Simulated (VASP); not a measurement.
Input:

```yaml
crystal:
  lattice:
    - [4.20901, 0.00000, 0.00000]
    - [0.00000, 4.20901, 0.00000]
    - [0.00000, 0.00000, 4.20901]
  atoms:
    - { symbol: Cs, position: [0.00000, 0.00000, 0.99406] }
    - { symbol: Cl, position: [0.50000, 0.50000, 0.50000] }
```

All values below come from PBE GGA, VASP's PBE PAW potentials (set 64) (plane waves; VASP). Settings: 480 eV cut-off, 6×6×6 Γ-centred mesh, Gaussian smearing of 0.050 eV, potentials Cs_sv Cl.

Unless said otherwise, spin-orbit coupling is left out, though it shifts the bands of the heavy elements here.

Q: Estimate the energy per atom (σ→0), band gap (on the k-mesh) with the smallest direct gap where there is one.

A: 
| Quantity | Result |
|---|---|
| band gap (on the k-mesh) | 4.99 eV |
| smallest direct gap (on the k-mesh) | 4.99 eV |
| energy per atom (σ→0) | -315.6 kJ/mol of atoms |

Only differences to runs with the same potentials and settings are physical.

The compound is CsCl in the CsCl type structure. This cell was strained or had an atom moved on purpose.
